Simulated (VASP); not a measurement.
All values below come from PBE GGA, VASP's PBE PAW potentials (set 64) (plane waves; VASP).

Input for VASP

**POSCAR**
```
CdF2
1
    0.0000000000     2.5203820276     2.5203820276
    2.5203820276     0.0000000000     2.5203820276
    2.5203820276     2.5203820276     0.0000000000
Cd F
1 2
Direct
  0.0000000000   1.0000000000   0.0000000000
  0.2500000000   0.2500000000   0.2500000000
  0.7500000000   0.7500000000   0.7500000000
```

File KPOINTS:
```
Automatic mesh
0
Gamma
8 8 8
0 0 0
```

**INCAR**
```
! general
SYSTEM  = CdF2
PREC    = Accurate
ENCUT   = 620
LREAL   = .FALSE.
LASPH   = .TRUE.

! electronic loop
EDIFF   = 1E-6
NELM    = 100
ALGO    = Normal
LMAXMIX = 4

! smearing
ISMEAR  = 0
SIGMA   = 0.05

! functional
GGA     = PE

! ions
IBRION  = 2
NSW     = 40
ISIF    = 3
EDIFFG  = -0.02
PSTRESS = 450

! output
LWAVE   = .FALSE.
LCHARG  = .FALSE.
```

POTCAR, in this order: Cd F (PBE.64 set). Program: vasp_std.

Output of the run:

OSZICAR:
```
       N       E                     dE             d eps       ncg     rms          rms(c)
DAV:   1     0.241083329632E+03    0.24108E+03   -0.18362E+04   994   0.186E+03
DAV:   2    -0.126591356804E+01   -0.24235E+03   -0.23577E+03  1049   0.441E+02
DAV:   3    -0.113583382157E+02   -0.10092E+02   -0.10068E+02  1107   0.100E+02
DAV:   4    -0.114108808546E+02   -0.52543E-01   -0.52530E-01  1100   0.697E+00
DAV:   5    -0.114110564673E+02   -0.17561E-03   -0.17561E-03  1092   0.361E-01    0.156E+01
DAV:   6    -0.982861725175E+01    0.15824E+01   -0.45571E+00  1289   0.378E+01    0.113E+01
DAV:   7    -0.986015671622E+01   -0.31539E-01   -0.75406E-01   990   0.966E+00    0.648E+00
DAV:   8    -0.986042218770E+01   -0.26547E-03   -0.88430E-02  1004   0.410E+00    0.506E-01
DAV:   9    -0.985537130078E+01    0.50509E-02   -0.24213E-02  1251   0.276E+00    0.101E-01
DAV:  10    -0.985590821136E+01   -0.53691E-03   -0.21533E-03   998   0.467E-01    0.790E-02
DAV:  11    -0.985600058279E+01   -0.92371E-04   -0.18817E-04  1009   0.174E-01    0.235E-02
DAV:  12    -0.985600217358E+01   -0.15908E-05   -0.57487E-05  1021   0.132E-01    0.135E-02
DAV:  13    -0.985600078455E+01    0.13890E-05   -0.14086E-05  1004   0.702E-02    0.340E-03
DAV:  14    -0.985600082864E+01   -0.44090E-07   -0.11336E-06   734   0.128E-02
   1 F= -.86245299E+00 E0= -.86245299E+00  d E =-.862453E+00
```

File OUTCAR:
```
------------------------ aborting loop because EDIFF is reached ----------------------------------------
  FORCE on cell =-STRESS in cart. coord.  units (eV):
  Direction    XX          YY          ZZ          XY          YZ          ZX
  --------------------------------------------------------------------------------------
  Total        9.0135385      9.0135385      9.0135385      0.0000000     -0.0000000      0.0000000
  in kB      451.0002516    451.0002516    451.0002516      0.0000000     -0.0000000      0.0000000
  external PRESSURE =       1.0002516 kB  Pullay stress =     450.0000000 kB
  volume of cell :       32.02
      direct lattice vectors                 reciprocal lattice vectors
     0.000000000  2.520382028  2.520382028    -0.198382624  0.198382624  0.198382624
     2.520382028  0.000000000  2.520382028     0.198382624 -0.198382624  0.198382624
     2.520382028  2.520382028  0.000000000     0.198382624  0.198382624 -0.198382624
 POSITION                                       TOTAL-FORCE (eV/Angst)
 -----------------------------------------------------------------------------------
      0.00000      0.00000      0.00000        -0.000000      0.000000     -0.000000
      1.26019      1.26019      1.26019        -0.000000     -0.000000     -0.000000
      3.78057      3.78057      3.78057         0.000000      0.000000      0.000000
 -----------------------------------------------------------------------------------
    total drift:                                0.000000     -0.000000      0.000000
  FREE ENERGIE OF THE ION-ELECTRON SYSTEM (eV)
  ---------------------------------------------------
  free  energy   TOTEN  =        -9.8560008286 eV

  energy  without entropy=       -9.8560008286  energy(sigma->0) =       -9.85600083
  enthalpy is  TOTEN    =        -0.8624529866 eV   P V=        8.9935478421

 reached required accuracy - stopping structural energy minimisation
```
(Selected blocks of OUTCAR.)

**OUTCAR**
```
 val. band max:        0.4790985476   @ k =  -0.2500   0.5000   0.2500

 cond. band min:       4.2731097735   @ k =   0.0000   0.0000   0.0000


 Fermi energy:         0.7589199517

 k-point     1 :       0.0000    0.0000    0.0000
  band No.  band energies     occupation
      1     -21.7147      2.00000
      2     -19.9178      2.00000
      3      -6.1449      2.00000
      4      -6.1449      2.00000
      5      -6.1449      2.00000
      6      -3.8654      2.00000
      7      -3.8654      2.00000
      8      -1.1369      2.00000
      9      -1.1369      2.00000
     10      -1.1369      2.00000
     11       0.3022      2.00000
     12       0.3022      2.00000
     13       0.3022      2.00000
     14       4.2731      0.00000
     15      14.0271      0.00000
     16      14.0271      0.00000
     17      14.0271      0.00000

 k-point     2 :       0.1250    0.0000    0.0000
  band No.  band energies     occupation
      1     -21.6346      2.00000
      2     -19.9962      2.00000
      3      -6.0540      2.00000
      4      -6.0540      2.00000
      5      -5.8882      2.00000
      6      -3.9183      2.00000
      7      -3.9183      2.00000
      8      -1.6420      2.00000
      9      -1.2064      2.00000
     10      -1.2064      2.00000
     11       0.0684      2.00000
     12       0.2606      2.00000
     13       0.2606      2.00000
     14       4.9252      0.00000
     15      13.3054      0.00000
     16      14.3509      0.00000
     17      14.3509      0.00000

 k-point     3 :       0.2500    0.0000    0.0000
  band No.  band energies     occupation
      1     -21.4176      2.00000
      2     -20.2017      2.00000
      3      -5.8358      2.00000
      4      -5.8358      2.00000
      5      -5.1865      2.00000
      6      -3.9818      2.00000
      7      -3.9818      2.00000
      8      -2.5365      2.00000
      9      -1.4988      2.00000
     10      -1.4988      2.00000
     11      -0.7067      2.00000
...
```

The compound is CdF2 in the fluorite structure. It was relaxed first under an external pressure of 45 GPa. Symmetry holds the fluorite structure here, though difluorides of this type turn into denser phases, such as the cotunnite type, at lower pressures, so the run doesn't show that fluorite is the stable phase at 45 GPa.
